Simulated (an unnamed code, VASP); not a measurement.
# Cross-check of Pd (Pd wire along [110], 14 atoms a period) between VASP and the unnamed code, part 2 of 2

Wanted: the spread between two codes on one cell, functional and k mesh. Of the first pair: The structure shown is the start of the unnamed-code relaxation below; VASP solves that cell, so the two are compared at the walk's first step.

VASP 6.6.1 and the unnamed code.

So far: Starting point; the unnamed code: relaxation, PBE.

## 3. VASP: single point, PBE, start cell, pair 1

Level of this step: PBE; plane waves and PAW (Pd) (VASP).

The same cell, functional, mesh and smearing now go to VASP, with its own data sets.

Lines of VASP's logs that name or quote its potential files are left out.

INCAR reads:

```
SYSTEM = Pd
PREC = Accurate
ENCUT = 400
EDIFF = 1E-06
NELM = 120
ISMEAR = -1
SIGMA = 0.05
LREAL = .FALSE.
ALGO = Normal
GGA = PE
NBANDS = 86
LASPH = .TRUE.
LORBIT = 11
LWAVE = .FALSE.
LCHARG = .FALSE.
ISIF = 2
GGA_COMPAT = .FALSE.
KPAR = 4
```

POSCAR reads:

```
Pd
1.0
   14.6800000000      0.0000000000      0.0000000000
    0.0000000000     15.1580000000      0.0000000000
    0.0000000000      0.0000000000      2.7860010000
Pd
14
Direct
    0.3658038147      0.6837974667      0.0000000000
    0.3658038147      0.5000000660      0.0000000000
    0.6341961853      0.6837974667      0.0000000000
    0.6341961853      0.5000000660      0.0000000000
    0.2316076294      0.4081013986      0.5000000000
    0.2316076294      0.5918987334      0.5000000000
    0.5000000000      0.2243039979      0.5000000000
    0.5000000000      0.4081013986      0.5000000000
    0.5000000000      0.5918987334      0.5000000000
    0.5000000000      0.7756961341      0.5000000000
    0.7683923706      0.4081013986      0.5000000000
    0.7683923706      0.5918987334      0.5000000000
    0.3658038147      0.3162026653      0.0000000000
    0.6341961853      0.3162026653      0.0000000000
```

KPOINTS reads:

```
Automatic mesh
0
Gamma
1 1 29
0 0 0
```

PAW data sets: Pd (PBE family, release 64).

Run with:

```bash
$ mpirun -np 4 vasp_std
```

Numbers of over 12 decimals in the logs are rounded to 6 here.

The program printed:

```text
[banner, memory and clock lines left out]
running    4 mpi-ranks, on    1 nodes
 distrk:  each k-point on    1 cores,    4 groups
 distr:  one band on    1 cores,    1 groups

 POSCAR found type information on POSCAR Pd
 POSCAR found :  1 types and      14 ions
 LDA part: xc-table for (Slater+PW92), standard interpolation
 POSCAR, INCAR and KPOINTS ok, starting setup
 FFT: planning ... GRIDC
 FFT: planning ... GRID_SOFT
 FFT: planning ... GRID
 WAVECAR not read
 entering main loop
       N       E                     dE             d eps       ncg     rms          rms(c)
DAV:   1     0.777499335774E+03    0.77750E+03   -0.53993E+04  2612   0.113E+03
DAV:   2    -0.170078305251E+02   -0.79451E+03   -0.73772E+03  2930   0.261E+02
DAV:   3    -0.659022807953E+02   -0.48894E+02   -0.43183E+02  3032   0.575E+01
DAV:   4    -0.680001203925E+02   -0.20978E+01   -0.19446E+01  3102   0.113E+01
DAV:   5    -0.680666544728E+02   -0.66534E-01   -0.65649E-01  3110   0.201E+00    0.203E+01
DAV:   6    -0.651256920413E+02    0.29410E+01   -0.89521E+00  2720   0.110E+01    0.100E+01
DAV:   7    -0.671353487772E+02   -0.20097E+01   -0.76686E+00  2744   0.180E+01    0.163E+01
DAV:   8    -0.650129037486E+02    0.21224E+01   -0.47565E+00  2850   0.138E+01    0.603E+00
DAV:   9    -0.652027429956E+02   -0.18984E+00   -0.34511E+00  2966   0.115E+01    0.701E+00
DAV:  10    -0.647428109076E+02    0.45993E+00   -0.95378E-01  2946   0.698E+00    0.261E+00
DAV:  11    -0.646990710710E+02    0.43740E-01   -0.36302E-01  2848   0.325E+00    0.136E+00
DAV:  12    -0.646934402284E+02    0.56308E-02   -0.10909E-01  2796   0.199E+00    0.134E+00
DAV:  13    -0.646808460457E+02    0.12594E-01   -0.27290E-02  2722   0.127E+00    0.573E-01
DAV:  14    -0.646789822754E+02    0.18638E-02   -0.95327E-03  2948   0.634E-01    0.283E-01
[...]
DAV:  19    -0.646797332122E+02   -0.17835E-03   -0.11825E-05  2656   0.123E-02    0.938E-03
DAV:  20    -0.646801115153E+02   -0.37830E-03   -0.44206E-05  2618   0.113E-02    0.692E-03
DAV:  21    -0.646802349264E+02   -0.12341E-03   -0.14514E-05  2498   0.650E-03    0.606E-03
DAV:  22    -0.646803145357E+02   -0.79609E-04   -0.50960E-06  2000   0.600E-03    0.168E-03
DAV:  23    -0.646803388559E+02   -0.24320E-04   -0.21344E-06  1940   0.279E-03    0.110E-03
DAV:  24    -0.646803459659E+02   -0.71101E-05   -0.71149E-07  1724   0.163E-03    0.691E-04
DAV:  25    -0.646803476975E+02   -0.17316E-05   -0.19574E-07  1596   0.799E-04    0.489E-04
DAV:  26    -0.646803479343E+02   -0.23678E-06   -0.88821E-08  1550   0.564E-04
   1 F= -.64680348E+02 E0= -.64522770E+02  d E =-.315156E+00
```

Hardware: 4 MPI ranks of AMD EPYC 7R43 (Zen 3), shared host.

From OUTCAR (step 3):

```text
ion  position               nearest neighbor table
   1  0.366  0.684  0.000-  10 2.79  10 2.79   2 2.79   6 2.79   6 2.79   9 2.79   9 2.79
   2  0.366  0.500  0.000-   5 2.79   8 2.79   5 2.79   8 2.79   6 2.79   6 2.79   9 2.79   9 2.79
                             1 2.79  13 2.79
   3  0.634  0.684  0.000-  10 2.79  10 2.79   4 2.79  12 2.79   9 2.79   9 2.79  12 2.79
   4  0.634  0.500  0.000-   8 2.79  11 2.79   8 2.79  11 2.79   9 2.79   9 2.79  12 2.79  12 2.79
                             3 2.79  14 2.79
   5  0.232  0.408  0.500-   6 2.79   2 2.79   2 2.79  13 2.79  13 2.79
   6  0.232  0.592  0.500-   5 2.79   2 2.79   2 2.79   1 2.79   1 2.79
   7  0.500  0.224  0.500-  13 2.79  14 2.79  13 2.79  14 2.79   8 2.79
   8  0.500  0.408  0.500-   9 2.79   4 2.79   2 2.79   2 2.79   4 2.79   7 2.79  13 2.79  14 2.79
                            13 2.79  14 2.79
   9  0.500  0.592  0.500-   8 2.79   4 2.79   2 2.79   2 2.79   4 2.79  10 2.79   1 2.79   3 2.79
                             3 2.79   1 2.79
  10  0.500  0.776  0.500-   1 2.79   3 2.79   1 2.79   3 2.79   9 2.79
  11  0.768  0.408  0.500-  12 2.79   4 2.79   4 2.79  14 2.79  14 2.79
  12  0.768  0.592  0.500-  11 2.79   4 2.79   4 2.79   3 2.79   3 2.79
  13  0.366  0.316  0.000-   7 2.79   7 2.79   2 2.79   8 2.79   5 2.79   5 2.79   8 2.79
  14  0.634  0.316  0.000-   7 2.79   7 2.79   4 2.79  11 2.79   8 2.79   8 2.79  11 2.79

  LATTYP: Found a simple orthorhombic cell.
 ALAT       =     2.7860010000
 B/A-ratio  =     5.2692012673
 C/A-ratio  =     5.4407733522

 Subroutine GETGRP returns: Found  8 space group operations
 (whereof  8 operations were pure point group operations)

The static configuration has the point symmetry D_2h.

 Found     15 irreducible k-points:

   k-points           NKPTS =     15   k-points in BZ     NKDIM =     15   number of bands    NBANDS=     86

   dimension x,y,z NGX =    96 NGY =  100 NGZ =   18
   dimension x,y,z NGXF=   192 NGYF=  200 NGZF=   36

   ENCUT  =  400.0 eV  29.40 Ry    5.42 a.u.  23.94 24.72  4.54*2*pi/ulx,y,z

   NELECT =     140.0000    total number of electrons

 k-points in reciprocal lattice and weights: Automatic mesh
   0.00000000  0.00000000  0.00000000       0.034
   0.00000000  0.00000000  0.03448276       0.069
   0.00000000  0.00000000  0.06896552       0.069
   0.00000000  0.00000000  0.10344828       0.069
   0.00000000  0.00000000  0.13793103       0.069
   0.00000000  0.00000000  0.17241379       0.069
   0.00000000  0.00000000  0.20689655       0.069
   0.00000000  0.00000000  0.24137931       0.069
   0.00000000  0.00000000  0.27586207       0.069
[...]
0.00000000  0.00000000  0.44827586       0.069
   0.00000000  0.00000000  0.48275862       0.069

 average (electrostatic) potential at core
       1 -79.8658       2 -80.2769       3 -79.8658       4 -80.2769       5 -79.6527
       6 -79.6528       7 -79.6528       8 -80.2936       9 -80.2937      10 -79.6529
      11 -79.6527      12 -79.6528      13 -79.8656      14 -79.8656

 E-fermi :  -0.0859

 k-point     1 :       0.0000    0.0000    0.0000
  band No.  band energies     occupation
    ...
     69      -0.1767      1.72035
     70      -0.1346      1.45193
     71      -0.1017      1.15655
     72      -0.0564      0.71366
     73      -0.0534      0.68567
     74      -0.0107      0.36385
     75       0.0863      0.06186
     76       0.1064      0.04180
     77       0.2362      0.00318
     78       0.3091      0.00074
    ...

 k-point     2 :       0.0000    0.0000    0.0345
  band No.  band energies     occupation
    ...
     70      -0.1627      1.64599
     71      -0.1333      1.44111
     72      -0.0819      0.95968
     73      -0.0731      0.87315
     74      -0.0552      0.70235
     75       0.0320      0.17285
     76       0.0853      0.06316
     77       0.3187      0.00061
     78       0.3828      0.00017
     79       1.1275      0.00000
    ...

 k-point     3 :       0.0000    0.0000    0.0690
  band No.  band energies     occupation
    ...
     71      -0.1878      1.76950
     72      -0.1150      1.28286
     73      -0.1077      1.21503
     74      -0.0822      0.96342
     75      -0.0548      0.69858
     76       0.0419      0.14395
     77       0.4952      0.00002
     78       0.5279      0.00001
     79       1.3000      0.00000
     80       1.3777      0.00000
    ...

  Total       -7.1667086     -5.9091603    -13.3676351      0.0000000      0.0000000     -0.0000000
  in kB      -18.5217109    -15.2716910    -34.5474452      0.0000000      0.0000000     -0.0000000
  external PRESSURE =     -22.7802824 kB  Pullay stress =       0.0000000 kB

  energy-cutoff  :      400.00
  volume of cell :      619.94
      direct lattice vectors                 reciprocal lattice vectors
    14.680000000  0.000000000  0.000000000     0.068119891  0.000000000  0.000000000
     0.000000000 15.158000000  0.000000000     0.000000000  0.065971764  0.000000000
     0.000000000  0.000000000  2.786001000     0.000000000  0.000000000  0.358937416

 POSITION                                       TOTAL-FORCE (eV/Angst)
 -----------------------------------------------------------------------------------
      5.37000     10.36500      0.00000        -0.042254     -0.002832      0.000000
      5.37000      7.57900      0.00000        -0.008989     -0.000000      0.000000
      9.31000     10.36500      0.00000         0.042254     -0.002832     -0.000000
      9.31000      7.57900      0.00000         0.008989     -0.000000     -0.000000
      3.40000      6.18600      1.39300         0.425347      0.171444      0.000000
      3.40000      8.97200      1.39300         0.425347     -0.171444      0.000000
      7.34000      3.40000      1.39300        -0.000000      0.439078     -0.000000
      7.34000      6.18600      1.39300        -0.000000      0.143416     -0.000000
      7.34000      8.97200      1.39300        -0.000000     -0.143416      0.000000
      7.34000     11.75800      1.39300        -0.000000     -0.439078      0.000000
     11.28000      6.18600      1.39300        -0.425347      0.171444     -0.000000
     11.28000      8.97200      1.39300        -0.425347     -0.171444      0.000000
      5.37000      4.79300      0.00000        -0.042254      0.002832     -0.000000
      9.31000      4.79300      0.00000         0.042254      0.002832     -0.000000
 -----------------------------------------------------------------------------------
    total drift:                                0.000000     -0.006299      0.000000

  FREE ENERGIE OF THE ION-ELECTRON SYSTEM (eV)
  ---------------------------------------------------
  free  energy   TOTEN  =       -64.6803479343 eV

  energy  without entropy=      -64.3651919061  energy(sigma->0) =      -64.52276992

 total charge
# of ion       s       p       d       tot
------------------------------------------
    1        0.439   0.324   8.486   9.250
    2        0.459   0.439   8.434   9.331
    3        0.439   0.324   8.486   9.250
    4        0.459   0.439   8.434   9.331
    5        0.414   0.240   8.538   9.193
    6        0.414   0.240   8.538   9.193
    7        0.427   0.236   8.536   9.199
    8        0.460   0.438   8.439   9.337
    9        0.460   0.438   8.439   9.337
   10        0.427   0.236   8.536   9.199
   11        0.414   0.240   8.538   9.193
   12        0.414   0.240   8.538   9.193
   13        0.439   0.324   8.486   9.250
   14        0.439   0.324   8.486   9.250
--------------------------------------------------
tot          6.106   4.485 118.912 129.503

[... 3 further parts left out ...]
```

## 4. Differences

Known differences besides the potentials themselves: the data sets hold 252 valence electrons in the unnamed code (on its PAW soft_1 files) and 140 in VASP; the cutoff is 420 eV in the unnamed code and 400 eV in VASP. Total energies have different zeros and are not compared.

Forces on 10 of the 14 atoms, those with the largest forces and the largest differences (eV/Å; atoms numbered as in POSCAR):

| atom | unnamed code x, y, z | VASP x, y, z |
| --- | --- | --- |
| Pd1 | -0.049, 0.007, 0.000 | -0.042, -0.003, 0.000 |
| Pd3 | 0.049, 0.007, 0.000 | 0.042, -0.003, 0.000 |
| Pd5 | 0.417, 0.167, 0.000 | 0.425, 0.171, 0.000 |
| Pd6 | 0.417, -0.167, 0.000 | 0.425, -0.171, 0.000 |
| Pd7 | 0.000, 0.431, 0.000 | 0.000, 0.439, 0.000 |
| Pd9 | 0.000, -0.148, 0.000 | 0.000, -0.143, 0.000 |
| Pd10 | 0.000, -0.431, 0.000 | 0.000, -0.439, 0.000 |
| Pd11 | -0.417, 0.167, 0.000 | -0.425, 0.171, 0.000 |
| Pd12 | -0.417, -0.167, 0.000 | -0.425, -0.171, 0.000 |
| Pd13 | -0.049, -0.007, 0.000 | -0.042, 0.003, 0.000 |

The forces differ by 5.0 meV/Å r.m.s., which is 2.9 % of the r.m.s. force of 0.174 eV/Å (both taken over all components).

## 5. The unnamed code: relaxation, PBE

This run makes the geometry at which the two programs are then compared. The cell compared in this pair holds 598.25 Å³, against 619.94 Å³ for the pair before.

The structure compared here is the end of the unnamed-code relaxation.

This is the run of step 2 again, met here at its other cell.

## 6. VASP: single point, PBE, cell relaxed in part, pair 2

The same cell, functional, mesh and smearing now go to VASP, with its own data sets.

INCAR, as its differences from that of step 3:

```diff
@@ -2,3 +2,3 @@
 PREC = Accurate
-ENCUT = 400
+ENCUT = 500
 EDIFF = 1E-06
```

POSCAR reads:

```
Pd
1.0
   14.6800000000      0.0000000000      0.0000000000
    0.0000000000     15.1580000000      0.0000000000
    0.0000000000      0.0000000000      2.6885110848
Pd
14
Direct
    0.3609463877      0.6848610237      0.0000000000
    0.3656294557      0.5000000710      0.0000000000
    0.6390536123      0.6848610237      0.0000000000
    0.6343705443      0.5000000710      0.0000000000
    0.2318484304      0.4102632415      0.5000000000
    0.2318484304      0.5897369005      0.5000000000
    0.5000000000      0.2323430770      0.5000000000
    0.5000000000      0.4095362593      0.5000000000
    0.5000000000      0.5904638827      0.5000000000
    0.5000000000      0.7676570650      0.5000000000
    0.7681515696      0.4102632415      0.5000000000
    0.7681515696      0.5897369005      0.5000000000
    0.3609463877      0.3151391183      0.0000000000
    0.6390536123      0.3151391183      0.0000000000
```

KPOINTS is that of step 3.

Run with:

```bash
$ mpirun -np 4 vasp_std
```

The program printed:

```text
[... set-up lines as in an earlier step ...]
 entering main loop
       N       E                     dE             d eps       ncg     rms          rms(c)
DAV:   1     0.874636403679E+03    0.87464E+03   -0.61069E+04  2596   0.135E+03
DAV:   2    -0.157349028122E+02   -0.89037E+03   -0.82996E+03  2898   0.290E+02
DAV:   3    -0.663997225390E+02   -0.50665E+02   -0.44984E+02  3040   0.618E+01
DAV:   4    -0.684702713167E+02   -0.20705E+01   -0.19669E+01  3026   0.117E+01
[...]
DAV:  24    -0.650078987004E+02   -0.26187E-04   -0.28611E-06  1888   0.303E-03    0.113E-03
DAV:  25    -0.650079009348E+02   -0.22344E-05   -0.29400E-07  1682   0.174E-03    0.582E-04
DAV:  26    -0.650079012705E+02   -0.33570E-06   -0.12370E-07  1526   0.760E-04
   1 F= -.65007901E+02 E0= -.64867371E+02  d E =-.281061E+00
```

From OUTCAR (step 6):

```text
  Total       -0.3805156     -0.4773250     -0.2347734      0.0000000      0.0000000      0.0000000
  in kB       -1.0190682     -1.2783360     -0.6287523      0.0000000      0.0000000      0.0000000
  external PRESSURE =      -0.9753855 kB  Pullay stress =       0.0000000 kB

 POSITION                                       TOTAL-FORCE (eV/Angst)
 -----------------------------------------------------------------------------------
      5.29869     10.38112      0.00000         0.009139     -0.010340     -0.000000
      5.36744      7.57900      0.00000        -0.002670     -0.000000      0.000000
      9.38131     10.38112      0.00000        -0.009139     -0.010340      0.000000
      9.31256      7.57900      0.00000         0.002670     -0.000000      0.000000
      3.40353      6.21877      1.34426         0.010420      0.009765     -0.000000
      3.40353      8.93923      1.34426         0.010420     -0.009765      0.000000
      7.34000      3.52186      1.34426         0.000000      0.021988     -0.000000
      7.34000      6.20775      1.34426         0.000000     -0.010298      0.000000
      7.34000      8.95025      1.34426         0.000000      0.010298     -0.000000
      7.34000     11.63615      1.34426         0.000000     -0.021988      0.000000
     11.27647      6.21877      1.34426        -0.010420      0.009765      0.000000
     11.27647      8.93923      1.34426        -0.010420     -0.009765      0.000000
      5.29869      4.77688      0.00000         0.009139      0.010340     -0.000000
      9.38131      4.77688      0.00000        -0.009139      0.010340      0.000000
 -----------------------------------------------------------------------------------
    total drift:                                0.000000     -0.006935      0.000000

  FREE ENERGIE OF THE ION-ELECTRON SYSTEM (eV)
  ---------------------------------------------------
  free  energy   TOTEN  =       -65.0079012705 eV

  energy  without entropy=      -64.7268407068  energy(sigma->0) =      -64.86737099

[... 1 part as in an earlier step ...]

[... 2 further parts left out ...]
[key lines of the parts left out:]
E-fermi :   0.0992
```

## 7. Differences

What differs besides the data sets and the points named for the pairs above, as far as they apply: the data sets hold 252 valence electrons in the unnamed code (on its PAW soft_1 files) and 140 in VASP; the cutoff is 420 eV in the unnamed code and 500 eV in VASP; the unnamed code's pressure holds a Pulay correction, VASP's none. Total energies have different zeros and are not compared.

The two programs side by side:

| quantity | unnamed code | VASP | difference |
| --- | --- | --- | --- |
| pressure (GPa) | -0.01 | -0.10 | +0.09 |

The largest component of a force difference here is 16 meV/Å.

## 8. Outcome

| Item | Value |
| --- | --- |
| r.m.s. force difference (single point, PBE, start cell, pair 1) | 5.0 meV/Å |
| difference in pressure (single point, PBE, cell relaxed in part, pair 2) | 0.087 GPa |
| r.m.s. force difference (single point, PBE, cell relaxed in part, pair 2) | 7.1 meV/Å |

In words: The r.m.s. force difference is 7.1 meV/Å (single point, PBE, cell relaxed in part, pair 2), within the 12 meV/Å picked in this series as the mark of a large difference. The data sets hold unlike numbers of valence electrons (252 in the unnamed code and 140 in VASP), so part of the differences may come from the potentials. How closely two codes agree says nothing of how well the functional describes the real material.

[Lines on the potential files, build, host, timing and source positions are cut from VASP's logs without a mark.]

[Logs are printed without paths, hosts, clocks, repeated set-up lines and the standing remarks that a program may print on its own settings, such as how far it seeks lower states.]

[Hosts, paths, dates, database ids (printed as entryN), source tags and the programs' standing remarks are cut or masked in the printed files.]

[VASP runs that did not converge can be left out without a line of their own.]
